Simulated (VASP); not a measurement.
# Mg5Cd3O8 (P1) in VASP: single point with PBEsol

Aim: the single point of Mg5Cd3O8 with PBEsol.

All numbers are computed with VASP 6.6.1; they aren't measurements. Logs are shortened: lines on timing, memory, paths and dates and some standing lists are left out, and cuts for length are marked.

### Step 1. The cell of the first run

The typed cell holds 64 atoms: a = 8.855 Å, b = 8.855 Å, c = 8.855 Å, α = 90.00°, β = 90.00°, γ = 90.00°.

### Step 2. Single point, PBEsol

File INCAR:

```
PREC = Accurate ; ENCUT = 520
EDIFF = 1E-6 ; ISMEAR = -1
SIGMA = 0.05 ; LREAL = Auto
LASPH = True ; NELM = 60
ALGO = Normal ; ISIF = 2
LWAVE = False ; LCHARG = False
GGA = PS ; NBANDS = 226
ISYM = 0
```

File KPOINTS:

```
Automatic mesh
0
Gamma
  1 1 1
  0.25 0.25 0.25
```

File POSCAR:

```
Mg5Cd3O8
1.0
    8.8547345327      0.0000000000      0.0000000000
    0.0000000000      8.8547345327      0.0000000000
    0.0000000000      0.0000000000      8.8547345327
O Cd Mg
32 12 20
Direct
    0.2487340000      0.0030840000      0.0172650000
    0.2377910000      0.0019720000      0.4860120000
    0.2497620000      0.4997100000      0.0137900000
    0.2482080000      0.4977350000      0.4802970000
    0.7519270000      0.0042730000      0.9912290000
    0.7649190000      0.0137040000      0.5093710000
    0.7511640000      0.4988800000      0.0109870000
    0.7514050000      0.4850070000      0.4799890000
    0.0013210000      0.2645890000      0.9855960000
    0.0034200000      0.2395170000      0.5145370000
    0.0020350000      0.7380690000      0.9961210000
    0.0127120000      0.7611210000      0.5079860000
    0.4994960000      0.2638570000      0.9952490000
    0.4987220000      0.2510170000      0.5070600000
    0.4977270000      0.7351220000      0.9877850000
    0.4840700000      0.7495560000      0.5183470000
    0.0104130000      0.9864710000      0.2635270000
    0.9888900000      0.9987920000      0.7399490000
    0.0010330000      0.5110940000      0.2356520000
    0.9992500000      0.5042750000      0.7619780000
    0.4872590000      0.0132750000      0.2511300000
    0.5151300000      0.0009600000      0.7513580000
    0.4987920000      0.4898310000      0.2348200000
    0.5022830000      0.5000840000      0.7640210000
    0.2603660000      0.2522110000      0.2497770000
    0.2533930000      0.2490520000      0.7505390000
    0.2401860000      0.7485920000      0.2485550000
    0.2485730000      0.7525580000      0.7558120000
    0.7375920000      0.2595900000      0.2456340000
    0.7488980000      0.2404190000      0.7508700000
    0.7615120000      0.7383190000      0.2369770000
    0.7516970000      0.7631510000      0.7624720000
    0.0008150000      0.0000960000      0.9996800000
    0.0007530000      0.5005620000      0.4978500000
    0.4998370000      0.0006480000      0.9999590000
    0.4995100000      0.0016960000      0.5016110000
    0.4991600000      0.4991320000      0.4972310000
    0.7534810000      0.7519140000      0.5015480000
    0.2495840000      0.0007440000      0.7490390000
    0.2506450000      0.5006510000      0.7504000000
    0.7516530000      0.0012090000      0.2503440000
    0.7506960000      0.4999280000      0.7514750000
    0.0004890000      0.2510480000      0.2497600000
    0.4979760000      0.7475200000      0.2472440000
    0.0025620000      0.0004010000      0.5027230000
    0.0009610000      0.5012860000      0.0006020000
    0.4994840000      0.4987000000      0.0009460000
    0.2523460000      0.2562550000      0.0021900000
    0.2502270000      0.2479690000      0.4967250000
    0.2476480000      0.7435020000      0.0025700000
    0.2454500000      0.7537020000      0.4960500000
    0.7477810000      0.2558180000      0.9968870000
    0.7499230000      0.2480510000      0.5031000000
    0.7537110000      0.7430780000      0.9978000000
    0.2472590000      0.0011910000      0.2520730000
    0.2493940000      0.4993220000      0.2454860000
    0.7530240000      0.0024950000      0.7507870000
    0.7506450000      0.4972640000      0.2426270000
    0.9979640000      0.2471900000      0.7503520000
    0.0037550000      0.7477110000      0.2450610000
    0.0008420000      0.7536720000      0.7533890000
    0.4981180000      0.2546980000      0.2449000000
    0.5027880000      0.2505600000      0.7529910000
    0.5002970000      0.7506610000      0.7556740000
```

Potentials or basis: VASP PAW PBE potentials, release 64 (O, Cd, Mg).

The run is started by

```
$ cat potpaw_PBE.64/O/POTCAR potpaw_PBE.64/Cd/POTCAR potpaw_PBE.64/Mg/POTCAR > POTCAR
$ mpirun -np 1 vasp_std > vasp.out
```

OUTCAR:

```text
PREC = Accurate
   ENCUT = 520
   EDIFF = 1E-6
   ISMEAR = -1
   LREAL = Auto
   LASPH = True
   NELM = 60
   ISIF = 2
   GGA = PS
   ISYM = 0

 ion  position               nearest neighbor table
   1  0.249  0.003  0.017-  55 2.08  33 2.20  35 2.23  48 2.25  50 2.30  39 2.38
   2  0.238  0.002  0.486-  55 2.07  45 2.09  49 2.18  51 2.20  36 2.32  39 2.33
   3  0.250  0.500  0.014-  56 2.05  48 2.16  50 2.16  46 2.21  47 2.21  40 2.33
   4  0.248  0.498  0.480-  56 2.08  34 2.20  49 2.22  37 2.23  51 2.27  40 2.39
   5  0.752  0.004  0.991-  57 2.13  33 2.21  52 2.23  35 2.23  41 2.29  54 2.31
   6  0.765  0.014  0.509-  53 2.08  45 2.11  57 2.14  41 2.30  38 2.32  36 2.35
[... 76 lines left out ...]
  58  0.751  0.497  0.243-   7 2.05   8 2.10  29 2.11  31 2.14  19 2.22  23 2.23  52 3.05  54 3.07
                            46 3.08  47 3.09  62 3.10  43 3.11  44 3.15  60 3.15  34 3.16  37 3.17
  59  0.998  0.247  0.750-   9 2.09  10 2.09  18 2.20  30 2.21  26 2.26  20 2.28  57 3.07  45 3.10
                            53 3.10  33 3.11  52 3.11  39 3.12  42 3.13  46 3.16  34 3.17  49 3.17
  60  0.004  0.748  0.245-  27 2.09  19 2.10  17 2.12  31 2.15  11 2.21  12 2.33  50 3.05  46 3.07
                            51 3.09  56 3.09  55 3.11  54 3.11  33 3.12  34 3.13  58 3.15  41 3.17
  61  0.001  0.754  0.753-  11 2.15  18 2.18  12 2.18  28 2.19  32 2.21  20 2.21  54 3.08  33 3.09
                            39 3.10  50 3.11  57 3.11  45 3.11  38 3.13  46 3.13  51 3.14  40 3.15
  62  0.498  0.255  0.245-  23 2.08  25 2.11  29 2.12  21 2.14  13 2.21  14 2.32  47 3.06  48 3.06
                            56 3.09  58 3.10  37 3.11  52 3.12  35 3.12  49 3.13  55 3.16  41 3.17
  63  0.503  0.251  0.753-  13 2.15  14 2.18  30 2.18  26 2.21  24 2.21  22 2.21  52 3.06  47 3.11
                            35 3.11  53 3.11  42 3.11  57 3.12  48 3.13  36 3.13  40 3.14  39 3.15
  64  0.500  0.751  0.756-  15 2.06  16 2.11  24 2.22  22 2.22  28 2.23  32 2.23  35 3.09  54 3.10
                            47 3.11  50 3.13  40 3.13  39 3.14  42 3.14  57 3.16  36 3.16  38 3.18

IMPORTANT INFORMATION: All symmetrisations will be switched off!
NOSYMM: (Re-)initialisation of all symmetry stuff for point group C_1.

----------------------------------------------------------------------------------------

                                     Primitive cell

  volume of cell :     694.2672

  direct lattice vectors                    reciprocal lattice vectors
     8.854734533  0.000000000  0.000000000     0.112933933  0.000000000  0.000000000
     0.000000000  8.854734533  0.000000000     0.000000000  0.112933933  0.000000000
     0.000000000  0.000000000  8.854734533     0.000000000  0.000000000  0.112933933

  length of vectors
     8.854734533  8.854734533  8.854734533     0.112933933  0.112933933  0.112933933

  position of ions in fractional coordinates (direct lattice)
     0.248734000  0.003084000  0.017265000
     0.237791000  0.001972000  0.486012000
     0.249762000  0.499710000  0.013790000
     0.248208000  0.497735000  0.480297000
     0.751927000  0.004273000  0.991229000
     0.764919000  0.013704000  0.509371000
[... 56 lines left out ...]
     0.502788000  0.250560000  0.752991000
     0.500297000  0.750661000  0.755674000

  ion indices of the primitive-cell ions
   primitive index   ion index
                 1           1
                 2           2
                 3           3
                 4           4
                 5           5
                 6           6
[... 56 lines left out ...]
                63          63
                64          64

----------------------------------------------------------------------------------------

 KPOINTS: Automatic mesh

Automatic generation of k-mesh.
 Grid dimensions read from file:
 generate k-points for:    1    1    1

 Generating k-lattice:

  Cartesian coordinates                     Fractional coordinates (reciprocal lattice)
     0.112933933  0.000000000  0.000000000     1.000000000  0.000000000  0.000000000
     0.000000000  0.112933933  0.000000000     0.000000000  1.000000000  0.000000000
     0.000000000  0.000000000  0.112933933     0.000000000  0.000000000  1.000000000

  Length of vectors
     0.112933933  0.112933933  0.112933933

  Shift w.r.t. Gamma in fractional coordinates (k-lattice)
     0.250000000  0.250000000  0.250000000

 Subroutine IBZKPT returns following result:
 ===========================================

 Found      4 irreducible k-points:

 Following reciprocal coordinates:
            Coordinates               Weight
  0.250000  0.250000  0.250000      2.000000
 -0.250000  0.250000  0.250000      2.000000
 -0.250000 -0.250000  0.250000      2.000000
  0.250000 -0.250000  0.250000      2.000000
   k-points           NKPTS =      4   k-points in BZ     NKDIM =      4   number of bands    NBANDS=    226
   number of dos      NEDOS =    301   number of ions     NIONS =     64
   total plane-waves  NPLWV = 343000
   dimension x,y,z NGX =    70 NGY =   70 NGZ =   70
   dimension x,y,z NGXF=   140 NGYF=  140 NGZF=  140
   ions per type =              32  12  20
   NGX,Y,Z   is equivalent  to a cutoff of  13.14, 13.14, 13.14 a.u.
   NGXF,Y,Z  is equivalent  to a cutoff of  26.28, 26.28, 26.28 a.u.
 SYSTEM =  unknown system
   PREC   = accura    normal or accurate (medium, high low for compatibility)
   ISTART =      0    job   : 0-new  1-cont  2-samecut
   ICHARG =      2    charge: 1-file 2-atom 10-const
   ISPIN  =      1    spin polarized calculation?
   LNONCOLLINEAR =      F non collinear calculations
   LSORBIT =      F    spin-orbit coupling
   LASPH  =      T    aspherical Exc in radial PAW
   ENCUT  =  520.0 eV  38.22 Ry    6.18 a.u.  16.46 16.46 16.46*2*pi/ulx,y,z
   NELM   =     60;   NELMIN=  2; NELMDL= -5     # of ELM steps
   EDIFF  = 0.1E-05   stopping-criterion for ELM
   LREAL  =      T    real-space projection
   EDIFFG = 0.1E-04   stopping-criterion for IOM
   NSW    =      0    number of steps for IOM
   IBRION =     -1    ionic relax: 0-MD 1-quasi-New 2-CG
   NFREE  =      0    steps in history (QN), initial steepest desc. (CG)
   ISIF   =      2    stress and relaxation
   ISYM   =      0    0-nonsym 1-usesym 2-fastsym
   POTIM  = 0.5000    time-step for ionic-motion
   TEBEG  =    0.0;   TEEND  =   0.0 temperature during run
   PSTRESS=    0.0 pullay stress
   NELECT =     376.0000    total number of electrons
   NUPDOWN=      -1.0000    fix difference up-down
   EMIN   =  10.00;   EMAX   =-10.00  energy-range for DOS
   EFERMI =   0.00;   METHOD = LEGACY
   ISMEAR =    -1;   SIGMA  =   0.05  broadening in eV -4-tet -1-fermi 0-gaus
   EFERMI_NEDOS =   21; number of points for ismear=-14 and -15
   IALGO  =     38    algorithm
   IMIX   =      4    mixing-type and parameters
     AMIX     =   0.40;   BMIX     =  1.00
     AMIX_MAG =   1.60;   BMIX_MAG =  1.00
  volume/ion in A,a.u.               =      10.85        73.21
  Fermi-wavevector in a.u.,A,eV,Ry     =   1.334428  2.521704 24.227878  1.780699
  Thomas-Fermi vector in A             =   2.463210
   LORBIT       =      0    0 simple, 1 ext, 2 COOP (PROOUT), +10 PAW based schemes
   GGA     = PS    functional components
   LHFCALC =     F    Hartree Fock is set to
   AEXX    =    0.0000 exact exchange contribution
   IVDW    =     0    specifies the selected vdW correction
   LEPSILON=     F    determine dielectric tensor
   LRPA    =     F    only Hartree local field effects (RPA)
 non-spin polarized calculation
  energy-cutoff  :      520.00
  volume of cell :      694.27
 maximum number of plane-waves:     18706
 NGX is ok and might be reduce to    70
   NGX = 33   NGY = 33   NGZ = 33

 number of electron     375.9999982 magnetization

 Free energy of the ion-electron system (eV)
  ---------------------------------------------------
  ext. energy  EPLUGINS =         0.00000000
  ---------------------------------------------------
  free energy    TOTEN  =      -347.34081135 eV

  energy without entropy =     -347.34081135  energy(sigma->0) =     -347.34081135

 E-fermi :   4.1231     XC(G=0): -11.5284

 val. band max:        2.9685162098   @ k =  -0.2500   0.2500   0.2500
 cond. band min:       5.3164915584   @ k =  -0.2500  -0.2500   0.2500
 fundamental gap:      2.3479753487
 Fermi energy:         4.1230577619

 k-point     1 :       0.2500    0.2500    0.2500
  band No.  band energies     occupation
      1     -14.5876      2.00000
      2     -14.3181      2.00000
      3     -14.2943      2.00000
      4     -14.2605      2.00000
      5     -14.0957      2.00000
      6     -14.0555      2.00000
[... 192 lines left out ...]
    199       8.6767      0.00000
    200       8.8617      0.00000

 k-point     2 :      -0.2500    0.2500    0.2500
  band No.  band energies     occupation
      1     -14.5884      2.00000
      2     -14.3188      2.00000
      3     -14.2896      2.00000
      4     -14.2548      2.00000
      5     -14.1137      2.00000
      6     -14.0591      2.00000
[... 192 lines left out ...]
    199       8.6633      0.00000
    200       8.8960      0.00000

 k-point     3 :      -0.2500   -0.2500    0.2500
  band No.  band energies     occupation
      1     -14.5881      2.00000
      2     -14.3115      2.00000
      3     -14.3020      2.00000
      4     -14.2592      2.00000
      5     -14.0850      2.00000
      6     -14.0495      2.00000
[... 192 lines left out ...]
    199       8.6977      0.00000
    200       8.9177      0.00000

 k-point     4 :       0.2500   -0.2500    0.2500
  band No.  band energies     occupation
      1     -14.5884      2.00000
      2     -14.3099      2.00000
      3     -14.2915      2.00000
      4     -14.2705      2.00000
      5     -14.0907      2.00000
      6     -14.0535      2.00000
[... 192 lines left out ...]
    199       8.7316      0.00000
    200       8.8768      0.00000
 [bands above 200 left out]

------------------------ aborting loop because EDIFF is reached ----------------------------------------

  FORCE on cell =-STRESS in cart. coord.  units (eV):
  Direction    XX          YY          ZZ          XY          YZ          ZX
  --------------------------------------------------------------------------------------
  -------------------------------------------------------------------------------------
  Total        2.9836549      2.3828424      2.3798304     -0.2093319      0.7509389      0.8004970
  in kB        6.8854532      5.4989436      5.4919926     -0.4830803      1.7329600      1.8473265
  external PRESSURE =       5.9587965 kB  Pullay stress =       0.0000000 kB

 VOLUME and BASIS-vectors are now :
 -----------------------------------------------------------------------------
  energy-cutoff  :      520.00
  volume of cell :      694.27
      direct lattice vectors                 reciprocal lattice vectors
     8.854734533  0.000000000  0.000000000     0.112933933  0.000000000  0.000000000
     0.000000000  8.854734533  0.000000000     0.000000000  0.112933933  0.000000000
     0.000000000  0.000000000  8.854734533     0.000000000  0.000000000  0.112933933

 POSITION                                       TOTAL-FORCE (eV/Angst)
 -----------------------------------------------------------------------------------
      2.20247      0.02731      0.15288         0.003100     -0.016509      0.065763
      2.10558      0.01746      4.30351        -0.057040      0.031023     -0.051644
      2.21158      4.42480      0.12211        -0.017173     -0.014027      0.059082
      2.19782      4.40731      4.25290         0.030709      0.017572     -0.058558
      6.65811      0.03784      8.77707        -0.007622      0.015863     -0.080817
      6.77315      0.12135      4.51034         0.045924      0.050181      0.049816
[... 56 lines left out ...]
      4.45205      2.21864      6.66754         0.003541      0.001228      0.005109
      4.43000      6.64690      6.69129         0.004064      0.004097      0.006891
 -----------------------------------------------------------------------------------
    total drift:                                0.008697      0.003020      0.001661

  FREE ENERGIE OF THE ION-ELECTRON SYSTEM (eV)
  ---------------------------------------------------
  free  energy   TOTEN  =      -347.3408113484 eV

  energy  without entropy=     -347.3408113482  energy(sigma->0) =     -347.34081135
```

It took 48 min on 1 thread of AMD EPYC 7R43 (Zen 3), shared host; peak memory 0.87 GiB.

Results:

| Property | Result |
| --- | --- |
| Free energy | -347.3408 eV |
| Pressure | 0.6 GPa |
| Largest force | 0.133 eV/Å |
| Band gap on the k mesh | 2.35 eV |

Forces on the atoms (eV/Å):
```
O    0.003 -0.017  0.066
O   -0.057  0.031 -0.052
O   -0.017 -0.014  0.059
O    0.031  0.018 -0.059
O   -0.008  0.016 -0.081
O    0.046  0.050  0.050
O   -0.010 -0.009  0.075
O    0.015 -0.055 -0.048
O   -0.001  0.069 -0.074
O    0.002 -0.075  0.068
O    0.014 -0.058  0.008
O    0.059  0.052 -0.010
O   -0.012  0.065 -0.020
O   -0.002 -0.007  0.011
O    0.022 -0.047 -0.061
O   -0.077  0.004  0.076
O    0.072 -0.087  0.070
O   -0.055  0.027 -0.059
O   -0.005  0.083 -0.074
O   -0.002  0.000  0.063
O   -0.085  0.078  0.001
O    0.073 -0.021 -0.020
O    0.025 -0.063 -0.055
O   -0.023 -0.020  0.059
O    0.069 -0.014 -0.009
O    0.006  0.011 -0.002
O   -0.069  0.012  0.012
O   -0.008 -0.012  0.003
O   -0.074  0.086 -0.002
O    0.013 -0.067  0.013
O    0.087 -0.070 -0.063
O   -0.024  0.053  0.059
Cd  -0.003  0.001  0.002
Cd  -0.005  0.000  0.005
Cd   0.001 -0.008  0.000
Cd   0.006 -0.004  0.000
Cd   0.006  0.003  0.001
Cd  -0.014 -0.003 -0.004
Cd   0.005  0.000 -0.001
Cd   0.003  0.001 -0.011
Cd  -0.008 -0.005  0.004
Cd  -0.001  0.003 -0.015
Cd  -0.005 -0.010  0.005
Cd   0.008  0.010  0.012
Mg   0.003  0.004  0.006
Mg   0.002  0.003  0.005
Mg   0.003 -0.006  0.006
Mg   0.007  0.008  0.006
Mg   0.002 -0.009 -0.004
Mg  -0.002 -0.005  0.005
Mg  -0.006  0.001 -0.008
Mg  -0.006  0.008 -0.005
Mg  -0.001 -0.006  0.003
Mg  -0.005 -0.007 -0.007
Mg  -0.001  0.002  0.003
Mg   0.002 -0.001 -0.006
Mg   0.000  0.005  0.001
Mg  -0.006 -0.009 -0.013
Mg  -0.007 -0.009 -0.002
Mg   0.009  0.001 -0.003
Mg   0.000  0.004  0.001
Mg  -0.003  0.005 -0.002
Mg   0.004  0.001  0.005
Mg   0.004  0.004  0.007
```

Caveat: the PAW data sets were made with another functional, which shifts forces and pressure a little; a shifted mesh leaves out Γ, where band edges can lie.
